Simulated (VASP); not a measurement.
These are PBEsol GGA, VASP's PBE PAW potentials (set 64) (plane waves; VASP) values and carry that method's errors.

A VASP calculation is set up with these files.

POSCAR:
```
Si
1
    3.8537687706     0.0000000000     0.0000000000
    0.0000000000     3.8537687706     0.0000000000
    0.0000000000     0.0000000000     5.4182678196
Si
4
Direct
  1.0000000000   1.0000000000   0.0000000000
  0.5000000000   0.0000000000   0.2500000000
  0.5000000000   0.5000000000   0.5000000000
  0.0000000000   0.5000000000   0.7500000000
```

File KPOINTS:
```
Automatic mesh
0
Gamma
6 6 4
0 0 0
```

INCAR:
```
ALGO  =  Normal
EDIFF  =  1E-6
EDIFFG  =  -0.01
ENCUT  =  500
GGA  =  PS
IBRION  =  2
ISIF  =  3
ISMEAR  =  0
LASPH  =  T
LATTICE_CONSTRAINTS  =  .FALSE. .FALSE. .TRUE.
LCHARG  =  F
LREAL  =  F
LWAVE  =  F
NELM  =  100
NSW  =  30
PREC  =  Accurate
SIGMA  =  0.05
SYSTEM  =  Si
```

POTCAR, in this order: Si (PBE.64 set). Program: vasp_std.

Output

**OUTCAR**
```
 ion  position               nearest neighbor table
   1  0.000  0.000  0.000-   2 2.36   4 2.36   4 2.36   2 2.36
   2  0.500  0.000  0.250-   1 2.36   3 2.36   3 2.36   1 2.36
   3  0.500  0.500  0.500-   2 2.36   4 2.36   2 2.36   4 2.36
   4  0.000  0.500  0.750-   1 2.36   3 2.36   1 2.36   3 2.36
  LATTYP: Found a simple tetragonal cell.
 ALAT       =     3.8537687706
 C/A-ratio  =     1.4059659887
 Subroutine PRICEL returns following result:
  LATTYP: Found a body centered tetragonal cell.
 ALAT       =     3.8537687706
 C/A-ratio  =     1.4059659887
 Subroutine GETGRP returns: Found 16 space group operations
The static configuration has the point symmetry D_2d.
 The point group associated with its full space group is D_4h.
The dynamic configuration has the point symmetry D_2d.
 Subroutine INISYM returns: Found 16 space group operations
 Subroutine IBZKPT returns following result:
 Found     30 irreducible k-points:

 Following reciprocal coordinates:
            Coordinates               Weight
  0.000000  0.000000  0.000000      1.000000
  0.166667  0.000000  0.000000      4.000000
  0.333333  0.000000  0.000000      4.000000
  0.500000  0.000000  0.000000      2.000000
  0.166667  0.166667  0.000000      4.000000
  0.333333  0.166667  0.000000      8.000000
  0.500000  0.166667  0.000000      4.000000
  0.333333  0.333333  0.000000      4.000000
  0.500000  0.333333  0.000000      4.000000
  0.500000  0.500000  0.000000      1.000000
  0.000000  0.000000  0.250000      2.000000
  0.166667  0.000000  0.250000      8.000000
  0.333333  0.000000  0.250000      8.000000
  0.500000  0.000000  0.250000      4.000000
  0.166667  0.166667  0.250000      8.000000
  0.333333  0.166667  0.250000     16.000000
  0.500000  0.166667  0.250000      8.000000
  0.333333  0.333333  0.250000      8.000000
  0.500000  0.333333  0.250000      8.000000
  0.500000  0.500000  0.250000      2.000000
  0.000000  0.000000  0.500000      1.000000
  0.166667  0.000000  0.500000      4.000000
  0.333333  0.000000  0.500000      4.000000
  0.500000  0.000000  0.500000      2.000000
  0.166667  0.166667  0.500000      4.000000
  0.333333  0.166667  0.500000      8.000000
  0.500000  0.166667  0.500000      4.000000
  0.333333  0.333333  0.500000      4.000000
  0.500000  0.333333  0.500000      4.000000
  0.500000  0.500000  0.500000      1.000000
   k-points           NKPTS =     30   k-points in BZ     NKDIM =     30   number of bands    NBANDS=     12
   number of dos      NEDOS =    301   number of ions     NIONS =      4
   total plane-waves  NPLWV =  31360
   dimension x,y,z NGX =    28 NGY =   28 NGZ =   40
   dimension x,y,z NGXF=    56 NGYF=   56 NGZF=   80
   ions per type =               4
   PREC   = accura    normal or accurate (medium, high low for compatibility)
   ISTART =      0    job   : 0-new  1-cont  2-samecut
   ICHARG =      2    charge: 1-file 2-atom 10-const
   ISPIN  =      1    spin polarized calculation?
   LNONCOLLINEAR =      F non collinear calculations
   LSORBIT =      F    spin-orbit coupling
   INIWAV =      1    electr: 0-lowe 1-rand  2-diag
   ENCUT  =  500.0 eV  36.75 Ry    6.06 a.u.   7.03  7.03  9.88*2*pi/ulx,y,z
   NELM   =    100;   NELMIN=  2; NELMDL= -5     # of ELM steps
   EDIFF  = 0.1E-05   stopping-criterion for ELM
   LREAL  =      F    real-space projection
   NLSPLINE    = F    spline interpolate recip. space projectors
   LMAXMIX     =    2 max onsite mixed and CHGCAR
   VOSKOWN=      0    Vosko Wilk Nusair interpolation
   EDIFFG = -.1E-01   stopping-criterion for IOM
   NSW    =     30    number of steps for IOM
   NBLOCK =      1;   KBLOCK =     30    inner block; outer block
...
```

### OSZICAR
```
       N       E                     dE             d eps       ncg     rms          rms(c)
DAV:   1     0.263672260084E+02    0.26367E+02   -0.57501E+03   720   0.102E+03
DAV:   2    -0.211792310818E+02   -0.47546E+02   -0.43839E+02   984   0.138E+02
DAV:   3    -0.233792815124E+02   -0.22001E+01   -0.21603E+01   936   0.280E+01
DAV:   4    -0.234122067233E+02   -0.32925E-01   -0.32880E-01   864   0.429E+00
DAV:   5    -0.234128877177E+02   -0.68099E-03   -0.68063E-03   876   0.561E-01    0.699E+00
DAV:   6    -0.231069686872E+02    0.30592E+00   -0.14425E-01   804   0.211E+00    0.421E+00
DAV:   7    -0.229674849102E+02    0.13948E+00   -0.28091E-01   832   0.299E+00    0.246E-01
DAV:   8    -0.229685504974E+02   -0.10656E-02   -0.15508E-02   832   0.845E-01    0.909E-02
DAV:   9    -0.229686714701E+02   -0.12097E-03   -0.51110E-04   892   0.155E-01    0.787E-02
DAV:  10    -0.229687147617E+02   -0.43292E-04   -0.12106E-04   816   0.701E-02    0.361E-02
DAV:  11    -0.229687153891E+02   -0.62740E-06   -0.26811E-06   860   0.120E-02
   1 F= -.22968715E+02 E0= -.22968715E+02  d E =-.229687E+02
```

OUTCAR:
```
------------------------ aborting loop because EDIFF is reached ----------------------------------------
  FORCE on cell =-STRESS in cart. coord.  units (eV):
  Direction    XX          YY          ZZ          XY          YZ          ZX
  --------------------------------------------------------------------------------------
  Total       -0.1266470     -0.1266470      0.0071856      0.0000000      0.0000000      0.0000000
  in kB       -2.5215864     -2.5215864      0.1430672      0.0000000      0.0000000      0.0000000
  external PRESSURE =      -1.6333685 kB  Pullay stress =       0.0000000 kB
  volume of cell :       80.47
      direct lattice vectors                 reciprocal lattice vectors
     3.853768771  0.000000000  0.000000000     0.259486248  0.000000000  0.000000000
     0.000000000  3.853768771  0.000000000     0.000000000  0.259486248  0.000000000
     0.000000000  0.000000000  5.418267820     0.000000000  0.000000000  0.184560829
 POSITION                                       TOTAL-FORCE (eV/Angst)
 -----------------------------------------------------------------------------------
      0.00000      0.00000      0.00000        -0.000000      0.000000     -0.000000
      1.92688      0.00000      1.35457         0.000000     -0.000000      0.000000
      1.92688      1.92688      2.70913        -0.000000      0.000000     -0.000000
      0.00000      1.92688      4.06370         0.000000     -0.000000      0.000000
 -----------------------------------------------------------------------------------
    total drift:                               -0.000000      0.000000      0.000000
  FREE ENERGIE OF THE ION-ELECTRON SYSTEM (eV)
  ---------------------------------------------------
  free  energy   TOTEN  =       -22.9687153891 eV

  energy  without entropy=      -22.9687153891  energy(sigma->0) =      -22.96871539

 reached required accuracy - stopping structural energy minimisation
```
(Selected blocks of OUTCAR.)

### OUTCAR
```
 val. band max:        5.7708012647   @ k =   0.0000   0.0000   0.0000

 cond. band min:       6.2184957843   @ k =   0.0000   0.0000   0.2500


 Fermi energy:         5.9932038691

 k-point     1 :       0.0000    0.0000    0.0000
  band No.  band energies     occupation
      1      -6.2137      2.00000
      2      -2.0470      2.00000
      3      -2.0470      2.00000
      4       2.8525      2.00000
      5       2.8525      2.00000
      6       5.7308      2.00000
      7       5.7308      2.00000
      8       5.7708      2.00000
      9       6.3100      0.00000
     10       6.3100      0.00000
     11       8.2447      0.00000
     12       8.2656      0.00000

 k-point     2 :       0.1667    0.0000    0.0000
  band No.  band energies     occupation
      1      -5.9726      2.00000
      2      -2.1924      2.00000
      3      -1.7862      2.00000
      4       1.8541      2.00000
      5       3.0455      2.00000
      6       4.1412      2.00000
      7       4.8892      2.00000
      8       5.6099      2.00000
      9       6.5339      0.00000
     10       8.1489      0.00000
     11       8.5135      0.00000
     12       8.6027      0.00000

 k-point     3 :       0.3333    0.0000    0.0000
  band No.  band energies     occupation
      1      -5.2672      2.00000
      2      -2.9459      2.00000
      3      -1.0081      2.00000
      4       1.3041      2.00000
      5       2.0247      2.00000
      6       3.3259      2.00000
      7       3.5940      2.00000
      8       5.1541      2.00000
      9       7.1726      0.00000
     10       8.6884      0.00000
     11       9.2543      0.00000
     12       9.5467      0.00000

 k-point     4 :       0.5000    0.0000    0.0000
  band No.  band energies     occupation
      1      -4.1735      2.00000
      2      -4.1735      2.00000
      3       0.2732      2.00000
      4       0.2732      2.00000
      5       1.9778      2.00000
      6       1.9778      2.00000
...
```

The compound is Si in the diamond structure. This is a bulk cell without vacuum that stands for a film: the in-plane axes are held at 3.854 Å and only c may relax. No misfit strain was set, yet c/a is 1.406 instead of the cubic √2, and an in-plane tension of about 0.25 GPa remains. The coarse 6 × 6 × 4 mesh doesn't sample the three cubic axes alike and can cause distortions and stresses of this size, so neither value should be read as a property of silicon without a denser mesh.
